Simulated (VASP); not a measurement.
All values below come from LDA (Ceperley-Alder, Perdew-Zunger), VASP's LDA PAW potentials (set 64) (plane waves; VASP).

VASP input:

### INCAR
```
NELM  =  100
NFREE  =  2
SIGMA  =  0.1   # width (eV)
LPHON_DISPERSION  =  .True.
LWAVE  =  .False.
NSW  =  1   # most ionic steps
POTIM  =  0.015   # step
LREAL  =  .False.   # projection in real space or not
ALGO  =  Normal   # blocked Davidson
LASPH  =  .True.   # aspherical one-centre terms
ISMEAR  =  1   # Methfessel-Paxton
ISIF  =  2   # forces and stress, cell fixed
ENCUT  =  400   # plane-wave cut-off (eV)
LCHARG  =  .False.
SYSTEM  =  Pt
PREC  =  Accurate
EDIFF  =  1E-7
LMAXMIX  =  6
IBRION  =  6   # finite differences
```

**QPOINTS**
```
k-points along high-symmetry lines
13
Line-mode
Cartesian
  0.000000   0.000000   0.000000 ! GAMMA
  0.000000   0.256658   0.000000 ! X

  0.000000   0.256658   0.000000 ! X
  0.064165   0.256658   0.064165 ! U

  0.192494   0.192494  -0.000000 ! K
  0.000000   0.000000   0.000000 ! GAMMA

  0.000000   0.000000   0.000000 ! GAMMA
  0.128329   0.128329   0.128329 ! L

  0.128329   0.128329   0.128329 ! L
  0.128329   0.256658  -0.000000 ! W

  0.128329   0.256658  -0.000000 ! W
  0.000000   0.256658   0.000000 ! X
```

**KPOINTS**
```
Automatic mesh
0
G
 3 3 3
```

POSCAR:
```
Pt
1.0
  0.0000000000   7.7924674300   7.7924674300
  7.7924674300   0.0000000000   7.7924674300
  7.7924674300   7.7924674300   0.0000000000
Pt
64
direct
  0.0000000000   0.0000000000   0.0000000000
  0.0000000000   0.0000000000   0.2500000000
  0.0000000000   0.0000000000   0.5000000000
  0.0000000000   0.0000000000   0.7500000000
  0.0000000000   0.2500000000   0.0000000000
  0.0000000000   0.2500000000   0.2500000000
  0.0000000000   0.2500000000   0.5000000000
  0.0000000000   0.2500000000   0.7500000000
  0.0000000000   0.5000000000   0.0000000000
  0.0000000000   0.5000000000   0.2500000000
  0.0000000000   0.5000000000   0.5000000000
  0.0000000000   0.5000000000   0.7500000000
  0.0000000000   0.7500000000   0.0000000000
  0.0000000000   0.7500000000   0.2500000000
  0.0000000000   0.7500000000   0.5000000000
  0.0000000000   0.7500000000   0.7500000000
  0.2500000000   0.0000000000   0.0000000000
  0.2500000000   0.0000000000   0.2500000000
  0.2500000000   0.0000000000   0.5000000000
  0.2500000000   0.0000000000   0.7500000000
  0.2500000000   0.2500000000   0.0000000000
  0.2500000000   0.2500000000   0.2500000000
  0.2500000000   0.2500000000   0.5000000000
  0.2500000000   0.2500000000   0.7500000000
  0.2500000000   0.5000000000   0.0000000000
  0.2500000000   0.5000000000   0.2500000000
  0.2500000000   0.5000000000   0.5000000000
  0.2500000000   0.5000000000   0.7500000000
  0.2500000000   0.7500000000   0.0000000000
  0.2500000000   0.7500000000   0.2500000000
  0.2500000000   0.7500000000   0.5000000000
  0.2500000000   0.7500000000   0.7500000000
  0.5000000000   0.0000000000   0.0000000000
  0.5000000000   0.0000000000   0.2500000000
  0.5000000000   0.0000000000   0.5000000000
  0.5000000000   0.0000000000   0.7500000000
  0.5000000000   0.2500000000   0.0000000000
  0.5000000000   0.2500000000   0.2500000000
  0.5000000000   0.2500000000   0.5000000000
  0.5000000000   0.2500000000   0.7500000000
  0.5000000000   0.5000000000   0.0000000000
  0.5000000000   0.5000000000   0.2500000000
  0.5000000000   0.5000000000   0.5000000000
  0.5000000000   0.5000000000   0.7500000000
  0.5000000000   0.7500000000   0.0000000000
  0.5000000000   0.7500000000   0.2500000000
  0.5000000000   0.7500000000   0.5000000000
  0.5000000000   0.7500000000   0.7500000000
  0.7500000000   0.0000000000   0.0000000000
  0.7500000000   0.0000000000   0.2500000000
  0.7500000000   0.0000000000   0.5000000000
  0.7500000000   0.0000000000   0.7500000000
  0.7500000000   0.2500000000   0.0000000000
  0.7500000000   0.2500000000   0.2500000000
  0.7500000000   0.2500000000   0.5000000000
  0.7500000000   0.2500000000   0.7500000000
  0.7500000000   0.5000000000   0.0000000000
  0.7500000000   0.5000000000   0.2500000000
  0.7500000000   0.5000000000   0.5000000000
  0.7500000000   0.5000000000   0.7500000000
  0.7500000000   0.7500000000   0.0000000000
  0.7500000000   0.7500000000   0.2500000000
  0.7500000000   0.7500000000   0.5000000000
  0.7500000000   0.7500000000   0.7500000000
```

POTCAR, in this order: Pt (LDA.64 set). Program: vasp_std.

Output

**OSZICAR**
```
       N       E                     dE             d eps       ncg     rms          rms(c)
DAV:   1     0.370327083853E+04    0.37033E+04   -0.27725E+05  3072   0.131E+03
DAV:   2    -0.310418957606E+03   -0.40137E+04   -0.38046E+04  3296   0.324E+02
DAV:   3    -0.502656044261E+03   -0.19224E+03   -0.17437E+03  3344   0.637E+01
DAV:   4    -0.507843224795E+03   -0.51872E+01   -0.51121E+01  3408   0.979E+00
DAV:   5    -0.507975850443E+03   -0.13263E+00   -0.13250E+00  3552   0.132E+00    0.112E+02
DAV:   6    -0.483639115799E+03    0.24337E+02   -0.53271E+01  3168   0.134E+01    0.578E+01
DAV:   7    -0.480854464249E+03    0.27847E+01   -0.13025E+01  3328   0.627E+00    0.148E+01
DAV:   8    -0.480462111664E+03    0.39235E+00   -0.20893E+00  3120   0.273E+00    0.555E+00
DAV:   9    -0.480438087763E+03    0.24024E-01   -0.53018E-02  3208   0.458E-01    0.690E-01
DAV:  10    -0.480438063977E+03    0.23786E-04   -0.58592E-04  3432   0.399E-02    0.245E-01
DAV:  11    -0.480438034650E+03    0.29326E-04   -0.24814E-04  3240   0.292E-02    0.165E-02
DAV:  12    -0.480438034115E+03    0.53594E-06   -0.28863E-06  3328   0.322E-03    0.318E-03
DAV:  13    -0.480438034090E+03    0.25029E-07   -0.55754E-08  1760   0.427E-04
   1 F= -.48043803E+03 E0= -.48039029E+03  d E =-.143236E+00
 Found     1 degrees of freedom:
       N       E                     dE             d eps       ncg     rms          rms(c)
DAV:   1    -0.480435586952E+03    0.24472E-02   -0.12398E+00  4672   0.146E+00    0.144E-01
DAV:   2    -0.480436823802E+03   -0.12368E-02   -0.12513E-02  4808   0.195E-01    0.142E-01
DAV:   3    -0.480436763516E+03    0.60286E-04   -0.37248E-04  4944   0.442E-02    0.783E-02
DAV:   4    -0.480436715237E+03    0.48279E-04   -0.24287E-04  4864   0.414E-02    0.110E-01
DAV:   5    -0.480436684998E+03    0.30239E-04   -0.18458E-04  4840   0.406E-02    0.768E-02
DAV:   6    -0.480436660061E+03    0.24937E-04   -0.10667E-04  4872   0.305E-02    0.379E-02
DAV:   7    -0.480436651917E+03    0.81442E-05   -0.23045E-05  4880   0.146E-02    0.115E-02
DAV:   8    -0.480436649664E+03    0.22527E-05   -0.40808E-06  4768   0.414E-03    0.798E-03
DAV:   9    -0.480436648850E+03    0.81355E-06   -0.13503E-06  4824   0.285E-03    0.490E-03
DAV:  10    -0.480436648463E+03    0.38780E-06   -0.12826E-06  4808   0.200E-03    0.341E-03
DAV:  11    -0.480436648385E+03    0.77729E-07   -0.17912E-07  2944   0.124E-03
   2 F= -.48043665E+03 E0= -.48038891E+03  d E =-.143225E+00
       N       E                     dE             d eps       ncg     rms          rms(c)
DAV:   1    -0.480432985728E+03    0.36627E-02   -0.43987E+00  4608   0.258E+00    0.285E-01
DAV:   2    -0.480437300676E+03   -0.43149E-02   -0.43813E-02  4824   0.367E-01    0.289E-01
DAV:   3    -0.480437067923E+03    0.23275E-03   -0.13196E-03  4976   0.855E-02    0.157E-01
DAV:   4    -0.480436873183E+03    0.19474E-03   -0.98600E-04  4856   0.794E-02    0.205E-01
DAV:   5    -0.480436771322E+03    0.10186E-03   -0.67870E-04  4840   0.811E-02    0.141E-01
DAV:   6    -0.480436696485E+03    0.74838E-04   -0.35904E-04  4888   0.571E-02    0.752E-02
DAV:   7    -0.480436661479E+03    0.35006E-04   -0.82115E-05  4880   0.280E-02    0.213E-02
DAV:   8    -0.480436653090E+03    0.83887E-05   -0.17449E-05  4776   0.823E-03    0.159E-02
DAV:   9    -0.480436649711E+03    0.33788E-05   -0.60989E-06  4840   0.590E-03    0.870E-03
DAV:  10    -0.480436648652E+03    0.10589E-05   -0.36484E-06  4872   0.354E-03    0.597E-03
DAV:  11    -0.480436648435E+03    0.21747E-06   -0.64346E-07  4848   0.222E-03    0.334E-03
DAV:  12    -0.480436648394E+03    0.40382E-07   -0.15443E-07  2632   0.125E-03
   3 F= -.48043665E+03 E0= -.48038891E+03  d E =-.143225E+00
```

OUTCAR:
```
------------------------ aborting loop because EDIFF is reached ----------------------------------------
  FORCE on cell =-STRESS in cart. coord.  units (eV):
  Direction    XX          YY          ZZ          XY          YZ          ZX
  --------------------------------------------------------------------------------------
  Total        1.9794586      1.9790279      1.9790279      0.0000000     -0.0000000     -0.0000000
  in kB        3.3512130      3.3504838      3.3504838      0.0000000     -0.0000000     -0.0000000
  external PRESSURE =       3.3507268 kB  Pullay stress =       0.0000000 kB
  volume of cell :      946.36
      direct lattice vectors                 reciprocal lattice vectors
     0.000000000  7.792467430  7.792467430    -0.064164529  0.064164529  0.064164529
     7.792467430  0.000000000  7.792467430     0.064164529 -0.064164529  0.064164529
     7.792467430  7.792467430  0.000000000     0.064164529  0.064164529 -0.064164529
 POSITION                                       TOTAL-FORCE (eV/Angst)
 -----------------------------------------------------------------------------------
     -0.01500      0.00000      0.00000         0.185256      0.000000      0.000000
      1.94812      1.94812      0.00000        -0.025131     -0.029106      0.000000
      3.89623      3.89623      0.00000         0.004380      0.003699      0.000000
      5.84435      5.84435      0.00000        -0.026392     -0.030729      0.000000
      1.94812      0.00000      1.94812        -0.025131      0.000000     -0.029106
      3.89623      1.94812      1.94812        -0.001307     -0.000935     -0.000935
      5.84435      3.89623      1.94812        -0.000203     -0.000969      0.000961
      7.79247      5.84435      1.94812         0.005885     -0.000004      0.000004
      3.89623      0.00000      3.89623         0.004380      0.000000      0.003699
      5.84435      1.94812      3.89623        -0.000203      0.000961     -0.000969
      7.79247      3.89623      3.89623         0.001298     -0.000000     -0.000000
      9.74058      5.84435      3.89623        -0.000204      0.000959     -0.000936
      5.84435      0.00000      5.84435        -0.026392      0.000000     -0.030729
      7.79247      1.94812      5.84435         0.005885      0.000004     -0.000004
      9.74058      3.89623      5.84435        -0.000204     -0.000936      0.000959
     11.68870      5.84435      5.84435        -0.001374     -0.000971     -0.000971
      0.00000      1.94812      1.94812         0.005885      0.000004      0.000004
      1.94812      3.89623      1.94812        -0.000204     -0.000936     -0.000959
      3.89623      5.84435      1.94812        -0.001374     -0.000971      0.000971
      5.84435      7.79247      1.94812        -0.026392      0.000000      0.030729
      1.94812      1.94812      3.89623        -0.000204     -0.000959     -0.000936
      3.89623      3.89623      3.89623        -0.002093     -0.000000     -0.000000
      5.84435      5.84435      3.89623        -0.000203     -0.000961      0.000969
      7.79247      7.79247      3.89623         0.000470      0.000000     -0.000002
      3.89623      1.94812      5.84435        -0.001374      0.000971     -0.000971
      5.84435      3.89623      5.84435        -0.000203      0.000969     -0.000961
      7.79247      5.84435      5.84435         0.000972     -0.000021     -0.000021
      9.74058      7.79247      5.84435         0.000433      0.000000      0.000417
      5.84435      1.94812      7.79247        -0.026392      0.030729      0.000000
      7.79247      3.89623      7.79247         0.000470     -0.000002      0.000000
      9.74058      5.84435      7.79247         0.000433      0.000417      0.000000
     11.68870      7.79247      7.79247        -0.005437      0.000000      0.000000
      0.00000      3.89623      3.89623         0.001298      0.000000      0.000000
      1.94812      5.84435      3.89623        -0.000204      0.000959      0.000936
      3.89623      7.79247      3.89623         0.004380      0.000000     -0.003699
      5.84435      9.74058      3.89623        -0.000203      0.000961      0.000969
      1.94812      3.89623      5.84435        -0.000204      0.000936      0.000959
      3.89623      5.84435      5.84435        -0.001307      0.000935      0.000935
      5.84435      7.79247      5.84435         0.000415      0.000000     -0.000423
      7.79247      9.74058      5.84435         0.000972      0.000021     -0.000021
      3.89623      3.89623      7.79247         0.004380     -0.003699      0.000000
      5.84435      5.84435      7.79247         0.000415     -0.000423      0.000000
      7.79247      7.79247      7.79247        -0.003055      0.000000      0.000000
      9.74058      9.74058      7.79247         0.000433     -0.000417      0.000000
      5.84435      3.89623      9.74058        -0.000203      0.000969      0.000961
      7.79247      5.84435      9.74058         0.000972     -0.000021      0.000021
      9.74058      7.79247      9.74058         0.000433      0.000000     -0.000417
     11.68870      9.74058      9.74058        -0.001374      0.000971      0.000971
      0.00000      5.84435      5.84435         0.005885     -0.000004     -0.000004
      1.94812      7.79247      5.84435        -0.025131      0.000000      0.029106
      3.89623      9.74058      5.84435        -0.001307     -0.000935      0.000935
      5.84435     11.68870      5.84435        -0.000203     -0.000969     -0.000961
      1.94812      5.84435      7.79247        -0.025131      0.029106      0.000000
      3.89623      7.79247      7.79247        -0.005325      0.000000      0.000000
      5.84435      9.74058      7.79247         0.000415      0.000423      0.000000
      7.79247     11.68870      7.79247         0.000470      0.000002      0.000000
      3.89623      5.84435      9.74058        -0.001307      0.000935     -0.000935
      5.84435      7.79247      9.74058         0.000415      0.000000      0.000423
      7.79247      9.74058      9.74058         0.000972      0.000021      0.000021
      9.74058     11.68870      9.74058        -0.000204      0.000936     -0.000959
      5.84435      5.84435     11.68870        -0.000203     -0.000961     -0.000969
      7.79247      7.79247     11.68870         0.000470      0.000000      0.000002
      9.74058      9.74058     11.68870        -0.000204     -0.000959      0.000936
     11.68870     11.68870     11.68870        -0.002093      0.000000      0.000000
 -----------------------------------------------------------------------------------
    total drift:                                0.000647      0.000000      0.000000
  FREE ENERGIE OF THE ION-ELECTRON SYSTEM (eV)
  ---------------------------------------------------
  free  energy   TOTEN  =      -480.4366483942 eV

  energy  without entropy=     -480.2934234236  energy(sigma->0) =     -480.38890674
```
(Selected blocks of OUTCAR.)

The cell is a supercell, built from Pt (fcc).
